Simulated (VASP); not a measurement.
OSZICAR of a VASP run on TiS2 (1T layered):

### OSZICAR
```
...
DAV:   8    -0.146276663489E+02    0.76973E-06   -0.25856E-05  2096   0.378E-02    0.871E-03
DAV:   9    -0.146276672445E+02   -0.89561E-06   -0.35843E-06  1696   0.166E-02
   3 F= -.14627667E+02 E0= -.14627824E+02  d E =-.283994E-02
       N       E                     dE             d eps       ncg     rms          rms(c)
DAV:   1    -0.146317533954E+02   -0.40870E-02   -0.13873E-01  1872   0.454E+00    0.376E-01
DAV:   2    -0.146307174222E+02    0.10360E-02   -0.36498E-02  2144   0.148E+00    0.359E-01
DAV:   3    -0.146290888425E+02    0.16286E-02   -0.14759E-02  2424   0.932E-01    0.137E-01
DAV:   4    -0.146287106251E+02    0.37822E-03   -0.15004E-03  2328   0.299E-01    0.411E-02
DAV:   5    -0.146287071321E+02    0.34930E-05   -0.11338E-04  2104   0.910E-02    0.239E-02
DAV:   6    -0.146287069027E+02    0.22941E-06   -0.12385E-05  2416   0.274E-02    0.109E-02
DAV:   7    -0.146287071126E+02   -0.20987E-06   -0.10344E-06  1072   0.936E-03
   4 F= -.14628707E+02 E0= -.14628788E+02  d E =-.103987E-02
       N       E                     dE             d eps       ncg     rms          rms(c)
DAV:   1    -0.146307994703E+02   -0.20926E-02   -0.82727E-02  1872   0.350E+00    0.293E-01
DAV:   2    -0.146302584102E+02    0.54106E-03   -0.22798E-02  2160   0.117E+00    0.286E-01
DAV:   3    -0.146292039785E+02    0.10544E-02   -0.92870E-03  2432   0.739E-01    0.106E-01
DAV:   4    -0.146289808593E+02    0.22312E-03   -0.88009E-04  2328   0.228E-01    0.318E-02
DAV:   5    -0.146289790397E+02    0.18196E-05   -0.64907E-05  2104   0.693E-02    0.182E-02
DAV:   6    -0.146289789042E+02    0.13547E-06   -0.73025E-06  2280   0.209E-02
   5 F= -.14628979E+02 E0= -.14628993E+02  d E =-.131166E-02
       N       E                     dE             d eps       ncg     rms          rms(c)
DAV:   1    -0.146290265983E+02   -0.47559E-04   -0.20516E-03  1872   0.552E-01    0.468E-02
DAV:   2    -0.146290146685E+02    0.11930E-04   -0.57037E-04  2232   0.186E-01    0.448E-02
DAV:   3    -0.146289877926E+02    0.26876E-04   -0.23105E-04  2424   0.117E-01    0.170E-02
DAV:   4    -0.146289824655E+02    0.53271E-05   -0.21540E-05  2336   0.352E-02    0.494E-03
DAV:   5    -0.146289824946E+02   -0.29113E-07   -0.14074E-06  1408   0.107E-02
   6 F= -.14628982E+02 E0= -.14628987E+02  d E =-.131525E-02
       N       E                     dE             d eps       ncg     rms          rms(c)
DAV:   1    -0.146300213170E+02   -0.10389E-02   -0.48258E-02  1928   0.207E+00    0.242E-01
DAV:   2    -0.146301296794E+02   -0.10836E-03   -0.17012E-02  2344   0.108E+00    0.223E-01
DAV:   3    -0.146293848650E+02    0.74481E-03   -0.61404E-03  2448   0.575E-01    0.627E-02
DAV:   4    -0.146293165643E+02    0.68301E-04   -0.41456E-04  2480   0.174E-01    0.330E-02
DAV:   5    -0.146293199264E+02   -0.33621E-05   -0.26106E-05  2344   0.415E-02    0.145E-02
DAV:   6    -0.146293218142E+02   -0.18878E-05   -0.85832E-06  2776   0.165E-02    0.950E-03
DAV:   7    -0.146293228230E+02   -0.10088E-05   -0.16209E-06  1456   0.121E-02    0.282E-03
DAV:   8    -0.146293229287E+02   -0.10572E-06   -0.22893E-07  1008   0.477E-03
   7 F= -.14629323E+02 E0= -.14629316E+02  d E =-.340434E-03
       N       E                     dE             d eps       ncg     rms          rms(c)
DAV:   1    -0.146363306475E+02   -0.70078E-02   -0.43420E-01  1928   0.623E+00    0.719E-01
DAV:   2    -0.146372630934E+02   -0.93245E-03   -0.15156E-01  2312   0.323E+00    0.673E-01
DAV:   3    -0.146306184276E+02    0.66447E-02   -0.56695E-02  2432   0.173E+00    0.190E-01
DAV:   4    -0.146299963092E+02    0.62212E-03   -0.39739E-03  2552   0.539E-01    0.982E-02
DAV:   5    -0.146300213845E+02   -0.25075E-04   -0.23757E-04  2328   0.129E-01    0.448E-02
DAV:   6    -0.146300351993E+02   -0.13815E-04   -0.70700E-05  2952   0.474E-02    0.292E-02
DAV:   7    -0.146300412092E+02   -0.60099E-05   -0.15153E-05  2072   0.362E-02    0.816E-03
DAV:   8    -0.146300415510E+02   -0.34178E-06   -0.20256E-06  1440   0.111E-02
   8 F= -.14630042E+02 E0= -.14630031E+02  d E =-.105906E-02
       N       E                     dE             d eps       ncg     rms          rms(c)
DAV:   1    -0.146551354465E+02   -0.25094E-01   -0.17415E+00  1936   0.125E+01    0.142E+00
DAV:   2    -0.146579600903E+02   -0.28246E-02   -0.59241E-01  2320   0.635E+00    0.133E+00
DAV:   3    -0.146323551203E+02    0.25605E-01   -0.22948E-01  2448   0.345E+00    0.383E-01
DAV:   4    -0.146298449798E+02    0.25101E-02   -0.17008E-02  2592   0.112E+00    0.195E-01
DAV:   5    -0.146299433194E+02   -0.98340E-04   -0.97880E-04  2296   0.272E-01    0.946E-02
DAV:   6    -0.146299914738E+02   -0.48154E-04   -0.23288E-04  2984   0.876E-02    0.614E-02
DAV:   7    -0.146300182589E+02   -0.26785E-04   -0.62416E-05  2072   0.720E-02    0.139E-02
DAV:   8    -0.146300191284E+02   -0.86950E-06   -0.12321E-05  2776   0.225E-02    0.117E-02
DAV:   9    -0.146300192123E+02   -0.83968E-07   -0.51409E-07  1040   0.634E-03
   9 F= -.14630019E+02 E0= -.14630127E+02  d E =-.103672E-02
       N       E                     dE             d eps       ncg     rms          rms(c)
DAV:   1    -0.146369377080E+02   -0.69186E-02   -0.46293E-01  1920   0.649E+00    0.764E-01
DAV:   2    -0.146383456443E+02   -0.14079E-02   -0.16986E-01  2360   0.344E+00    0.698E-01
DAV:   3    -0.146309299835E+02    0.74157E-02   -0.58423E-02  2464   0.177E+00    0.198E-01
DAV:   4    -0.146302919917E+02    0.63799E-03   -0.36011E-03  2520   0.512E-01    0.103E-01
DAV:   5    -0.146303105935E+02   -0.18602E-04   -0.24833E-04  2400   0.120E-01    0.421E-02
DAV:   6    -0.146303226403E+02   -0.12047E-04   -0.90113E-05  2976   0.538E-02    0.270E-02
DAV:   7    -0.146303240256E+02   -0.13853E-05   -0.13492E-05  2024   0.338E-02    0.912E-03
DAV:   8    -0.146303237871E+02    0.23854E-06   -0.18086E-06  1200   0.124E-02
  10 F= -.14630324E+02 E0= -.14630355E+02  d E =-.134129E-02
       N       E                     dE             d eps       ncg     rms          rms(c)
DAV:   1    -0.146311153278E+02   -0.79130E-03   -0.19026E-02  2408   0.160E+00    0.224E-01
DAV:   2    -0.146310887859E+02    0.26542E-04   -0.12506E-02  2432   0.972E-01    0.183E-01
DAV:   3    -0.146305048858E+02    0.58390E-03   -0.48971E-03  2488   0.496E-01    0.484E-02
DAV:   4    -0.146304675820E+02    0.37304E-04   -0.33465E-04  2312   0.162E-01    0.229E-02
DAV:   5    -0.146304740249E+02   -0.64429E-05   -0.22918E-05  2368   0.378E-02    0.128E-02
DAV:   6    -0.146304768654E+02   -0.28405E-05   -0.43301E-06  2288   0.115E-02    0.794E-03
DAV:   7    -0.146304795734E+02   -0.27081E-05   -0.30662E-06  2000   0.117E-02    0.234E-03
DAV:   8    -0.146304795314E+02    0.42093E-07   -0.82143E-07  1136   0.660E-03
  11 F= -.14630480E+02 E0= -.14630524E+02  d E =-.155744E-03
       N       E                     dE             d eps       ncg     rms          rms(c)
DAV:   1    -0.146364147314E+02   -0.59352E-02   -0.17065E-01  2384   0.481E+00    0.664E-01
DAV:   2    -0.146359847437E+02    0.42999E-03   -0.10842E-01  2392   0.288E+00    0.541E-01
DAV:   3    -0.146310117252E+02    0.49730E-02   -0.43159E-02  2464   0.147E+00    0.146E-01
DAV:   4    -0.146306782294E+02    0.33350E-03   -0.31301E-03  2336   0.499E-01    0.708E-02
DAV:   5    -0.146307294243E+02   -0.51195E-04   -0.20951E-04  2376   0.118E-01    0.385E-02
DAV:   6    -0.146307523127E+02   -0.22888E-04   -0.39551E-05  2984   0.342E-02    0.242E-02
DAV:   7    -0.146307701965E+02   -0.17884E-04   -0.25783E-05  2664   0.363E-02    0.801E-03
DAV:   8    -0.146307700575E+02    0.13906E-06   -0.84330E-06  2104   0.193E-02
  12 F= -.14630770E+02 E0= -.14630858E+02  d E =-.446270E-03
       N       E                     dE             d eps       ncg     rms          rms(c)
DAV:   1    -0.146529362883E+02   -0.22166E-01   -0.68557E-01  2392   0.965E+00    0.132E+00
DAV:   2    -0.146500281693E+02    0.29081E-02   -0.41654E-01  2376   0.567E+00    0.105E+00
DAV:   3    -0.146314395595E+02    0.18589E-01   -0.16878E-01  2456   0.291E+00    0.296E-01
DAV:   4    -0.146300700507E+02    0.13695E-02   -0.13053E-02  2376   0.102E+00    0.146E-01
DAV:   5    -0.146302660126E+02   -0.19596E-03   -0.83382E-04  2344   0.245E-01    0.773E-02
DAV:   6    -0.146303560150E+02   -0.90002E-04   -0.15259E-04  3064   0.673E-02    0.478E-02
DAV:   7    -0.146304190947E+02   -0.63080E-04   -0.10196E-04  2640   0.707E-02    0.146E-02
DAV:   8    -0.146304196420E+02   -0.54736E-06   -0.32494E-05  2296   0.384E-02    0.106E-02
DAV:   9    -0.146304201265E+02   -0.48449E-06   -0.29762E-06  1640   0.156E-02
  13 F= -.14630420E+02 E0= -.14630599E+02  d E =-.963394E-04
       N       E                     dE             d eps       ncg     rms          rms(c)
DAV:   1    -0.146426829549E+02   -0.12263E-01   -0.35600E-01  2392   0.697E+00    0.975E-01
DAV:   2    -0.146424760255E+02    0.20693E-03   -0.24225E-01  2424   0.430E+00    0.797E-01
DAV:   3    -0.146312794783E+02    0.11197E-01   -0.88296E-02  2456   0.213E+00    0.202E-01
DAV:   4    -0.146306498381E+02    0.62964E-03   -0.56896E-03  2344   0.667E-01    0.952E-02
DAV:   5    -0.146307435031E+02   -0.93665E-04   -0.41063E-04  2360   0.152E-01    0.536E-02
DAV:   6    -0.146307826790E+02   -0.39176E-04   -0.99981E-05  2928   0.547E-02    0.331E-02
DAV:   7    -0.146308073013E+02   -0.24622E-04   -0.49238E-05  2664   0.505E-02    0.126E-02
DAV:   8    -0.146308077742E+02   -0.47285E-06   -0.17321E-05  2208   0.255E-02    0.807E-03
DAV:   9    -0.146308074163E+02    0.35788E-06   -0.22390E-06  1512   0.142E-02
  14 F= -.14630807E+02 E0= -.14630921E+02  d E =-.483629E-03
```

Problem. Which electronic solver shows in the log?

Solution. It is blocked Davidson (ALGO = Normal, or the opening steps of other solvers). The INCAR had ALGO = Normal.

Problem. Can the final energy be trusted as converged?

Solution. The run converged. It stopped with EDIFF = 1E-6, NELM = 100, NSW = 60 and EDIFFG = -0.02 after 14 ionic steps (vdW-DF-cx, plane waves, VASP's PBE PAW potentials (set 64)).

The compound is TiS2 in the 1T layered structure. This run relaxes it. Symmetry was kept, so distortions that lower it aren't found.
